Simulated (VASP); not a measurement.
The input files of a VASP run:

INCAR:
```
SYSTEM = Tl
PREC = Accurate
ENCUT = 400
EDIFF = 1E-6
NELM = 100
ALGO = Normal
LREAL = .FALSE.
LASPH = .TRUE.
ISMEAR = 1
SIGMA = 0.1
GGA = PE
LMAXMIX = 4
LWAVE = .FALSE.
LCHARG = .FALSE.
ISIF = 2
```

### POSCAR
```
Tl
1
    1.7646000000    -3.0563770000     0.0000000000
    1.7646000000     3.0563770000     0.0000000000
    0.0000000000     0.0000000000     5.6304000000
Tl
2
Direct
  0.3333330000   0.6666670000   0.2500000000
  0.6666670000   0.3333330000   0.7500000000
```

KPOINTS:
```
Automatic mesh
0
Monkhorst-Pack
9 8 2
0 0 0
```

POTCAR, in this order: Tl_d (PBE.64 set). Program: vasp_std.

The run wrote:

**standard output**
```
 POSCAR found type information on POSCAR Tl
 POSCAR found :  1 types and       2 ions
 Reading from existing POTCAR
 Reading from existing POTCAR
 LDA part: xc-table for (Slater+PW92), standard interpolation

 -----------------------------------------------------------------------------
|                                                                             |
|           W    W    AA    RRRRR   N    N  II  N    N   GGGG   !!!           |
|           W    W   A  A   R    R  NN   N  II  NN   N  G    G  !!!           |
|           W    W  A    A  R    R  N N  N  II  N N  N  G       !!!           |
|           W WW W  AAAAAA  RRRRR   N  N N  II  N  N N  G  GGG   !            |
|           WW  WW  A    A  R   R   N   NN  II  N   NN  G    G                |
|           W    W  A    A  R    R  N    N  II  N    N   GGGG   !!!           |
|                                                                             |
|     Your reciprocal lattice and k-lattice belong to different lattice       |
|     classes:                                                                |
|                                                                             |
|        The reciprocal lattice is hexagonal,                                 |
|        whereas your k-lattice is simple monoclinic.                         |
|                                                                             |
|     Results are often still useful ...                                      |
|                                                                             |
 -----------------------------------------------------------------------------

 POSCAR, INCAR and KPOINTS ok, starting setup
 WAVECAR not read
 entering main loop
       N       E                     dE             d eps       ncg     rms          rms(c)
DAV:   1     0.105452108152E+03    0.10545E+03   -0.12580E+04  1296   0.117E+03
DAV:   2    -0.254078281011E+01   -0.10799E+03   -0.10697E+03  1339   0.254E+02
DAV:   3    -0.428162961590E+01   -0.17408E+01   -0.17231E+01  1442   0.290E+01
DAV:   4    -0.429246813139E+01   -0.10839E-01   -0.10832E-01  1356   0.230E+00
DAV:   5    -0.429257814600E+01   -0.11001E-03   -0.11001E-03  1356   0.241E-01    0.259E+00
DAV:   6    -0.425356441445E+01    0.39014E-01   -0.78214E-02  1248   0.232E+00    0.185E+00
DAV:   7    -0.424709332957E+01    0.64711E-02   -0.33601E-02  1268   0.152E+00    0.671E-01
DAV:   8    -0.424666597492E+01    0.42735E-03   -0.23602E-03  1242   0.392E-01    0.345E-02
DAV:   9    -0.424667282795E+01   -0.68530E-05   -0.16945E-05  1406   0.380E-02    0.125E-02
DAV:  10    -0.424667896670E+01   -0.61388E-05   -0.59023E-06   957   0.218E-02    0.129E-03
DAV:  11    -0.424667916482E+01   -0.19813E-06   -0.40001E-07   648   0.591E-03
   1 F= -.42466792E+01 E0= -.42459544E+01  d E =-.217438E-02
```

OUTCAR:
```
------------------------ aborting loop because EDIFF is reached ----------------------------------------
  FORCE on cell =-STRESS in cart. coord.  units (eV):
  Direction    XX          YY          ZZ          XY          YZ          ZX
  --------------------------------------------------------------------------------------
  Total        0.5975358      0.5975359      0.0744832      0.0000000     -0.0000000      0.0000000
  in kB       15.7634791     15.7634806      1.9649277      0.0000000     -0.0000000      0.0000000
  external PRESSURE =      11.1639625 kB  Pullay stress =       0.0000000 kB
  volume of cell :       60.73
      direct lattice vectors                 reciprocal lattice vectors
     1.764600000 -3.056377000  0.000000000     0.283350334 -0.163592384  0.000000000
     1.764600000  3.056377000  0.000000000     0.283350334  0.163592384  0.000000000
     0.000000000  0.000000000  5.630400000     0.000000000  0.000000000  0.177607275
 POSITION                                       TOTAL-FORCE (eV/Angst)
 -----------------------------------------------------------------------------------
      1.76460      1.01879      1.40760         0.000000     -0.000000      0.000000
      1.76460     -1.01879      4.22280        -0.000000      0.000000      0.000000
 -----------------------------------------------------------------------------------
    total drift:                               -0.000000      0.000468     -0.000006
  FREE ENERGIE OF THE ION-ELECTRON SYSTEM (eV)
  ---------------------------------------------------
  free  energy   TOTEN  =        -4.2466791648 eV

  energy  without entropy=       -4.2445047834  energy(sigma->0) =       -4.24595437
```
(Selected blocks of OUTCAR.)

Question: From input and log, find the fault in this run and mend it.

Answer: The cause: the mesh has unequal divisions along equivalent axes (9 and 8) and breaks the lattice's symmetry. It is also too coarse along c, with only 2 divisions. The shifts below come from the whole change of mesh, not from the broken symmetry alone. The run ends without an error. Against the sound run, the energy per atom (σ→0) rises by 0.089 eV/atom; the pressure rises by 0.08 GPa. To mend it, correct KPOINTS.
### KPOINTS
```
Automatic mesh
0
Gamma
9 9 5
0 0 0
```
The mended run (PBE GGA, plane waves, VASP's PBE PAW potentials (set 64)) converges, and its OSZICAR ends with
```
   1 F= -.44249690E+01 E0= -.44243630E+01  d E =-.181801E-02
```

The compound is Tl in the hcp structure. The cell was not relaxed at this level.
